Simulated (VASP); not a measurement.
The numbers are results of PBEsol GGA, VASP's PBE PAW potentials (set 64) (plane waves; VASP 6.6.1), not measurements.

VASP ran on this input.

### INCAR
```
SYSTEM = As
PREC = Accurate; ENCUT = 400; LREAL = F
LASPH = T; ICHARG = 11
EDIFF = 1E-7; NELM = 100; ALGO = Normal
LMAXMIX = 4
ISMEAR = 0; SIGMA = 0.05
GGA = PS
LWAVE = F; LCHARG = F; LORBIT = 11
```

### KPOINTS
```
k-points along high-symmetry lines
12
Line-mode
Reciprocal
  0.000000   0.000000   0.000000 ! GAMMA
  0.500000   0.500000   0.500000 ! T

  0.500000   0.500000   0.500000 ! T
  0.769824   0.230176   0.500000 ! H_2

  0.500000  -0.230176   0.230176 ! H_0
  0.500000   0.000000   0.000000 ! L

  0.500000   0.000000   0.000000 ! L
  0.000000   0.000000   0.000000 ! GAMMA

  0.000000   0.000000   0.000000 ! GAMMA
  0.365088  -0.365088  -0.000000 ! S_0

  0.634912  -0.000000   0.365088 ! S_2
  0.500000  -0.000000   0.500000 ! F

  0.500000  -0.000000   0.500000 ! F
  0.000000   0.000000   0.000000 ! GAMMA
```

POSCAR:
```
As
1
    3.5342911039    -1.8944734395    -0.0538305891
    3.5342911039     1.8944734395    -0.0538305891
    2.5665578042     0.0000000000     3.0815451253
As
2
Direct
  0.2304979452   0.2304979452   0.2304979452
  0.7695020548   0.7695020548   0.7695020548
```

POTCAR, in this order: As (PBE.64 set). Program: vasp_std. Read from the step before: CHGCAR.

Output

OSZICAR:
```
       N       E                     dE             d eps       ncg     rms          rms(c)
DAV:   1     0.281639978866E+02    0.28164E+02   -0.38051E+03  1528   0.746E+02
DAV:   2    -0.681661719423E+01   -0.34981E+02   -0.33666E+02  2435   0.112E+02
DAV:   3    -0.773724337375E+01   -0.92063E+00   -0.91623E+00  1741   0.226E+01
DAV:   4    -0.774132566303E+01   -0.40823E-02   -0.40806E-02  1974   0.157E+00
DAV:   5    -0.774133557083E+01   -0.99078E-05   -0.99062E-05  1774   0.660E-02
DAV:   6    -0.774133561790E+01   -0.47067E-07   -0.47421E-07  1925   0.402E-03
   1 F= -.77413356E+01 E0= -.77408538E+01  d E =-.963541E-03
```

### OUTCAR
```
 val. band max:        5.3435443244   @ k =   0.5736   0.4264   0.5000

 cond. band min:       5.5048397692   @ k =   0.5491   0.4509   0.5000



 k-point     1 :       0.0000    0.0000    0.0000
  band No.  band energies     occupation
      1      -9.5163      2.00000
      2       0.0489      2.00000
      3       3.2519      2.00000
      4       3.5408      2.00000
      5       3.5408      2.00000
      6       7.7286      0.00000
      7       8.7422      0.00000
      8       8.7422      0.00000
      9      12.0368      0.00000

 k-point     2 :       0.0455    0.0455    0.0455
  band No.  band energies     occupation
      1      -9.4945      2.00000
      2      -0.1027      2.00000
      3       3.3585      2.00000
      4       3.5434      2.00000
      5       3.5434      2.00000
      6       7.7283      0.00000
      7       8.6642      0.00000
      8       8.6642      0.00000
      9      12.0644      0.00000

 k-point     3 :       0.0909    0.0909    0.0909
  band No.  band energies     occupation
      1      -9.4294      2.00000
      2      -0.4980      2.00000
      3       3.5518      2.00000
      4       3.5518      2.00000
      5       3.6176      2.00000
      6       7.7270      0.00000
      7       8.4474      0.00000
      8       8.4474      0.00000
      9      12.1044      0.00000

 k-point     4 :       0.1364    0.1364    0.1364
  band No.  band energies     occupation
      1      -9.3221      2.00000
      2      -1.0325      2.00000
      3       3.5672      2.00000
      4       3.5672      2.00000
      5       3.9242      2.00000
      6       7.7209      0.00000
      7       8.1334      0.00000
      8       8.1334      0.00000
      9      11.8911      0.00000

 k-point     5 :       0.1818    0.1818    0.1818
  band No.  band energies     occupation
      1      -9.1744      2.00000
      2      -1.6312      2.00000
      3       3.5914      2.00000
      4       3.5914      2.00000
...
```

The density is held fixed in this step, so its total energy and stress have no physical meaning.

The crystal is As in the A7 structure. It was relaxed first. It comes out metallic, with no band gap: the "val. band max" and "cond. band min" above are only the highest occupied and lowest empty levels among the sampled k-points, so their difference is not a gap.
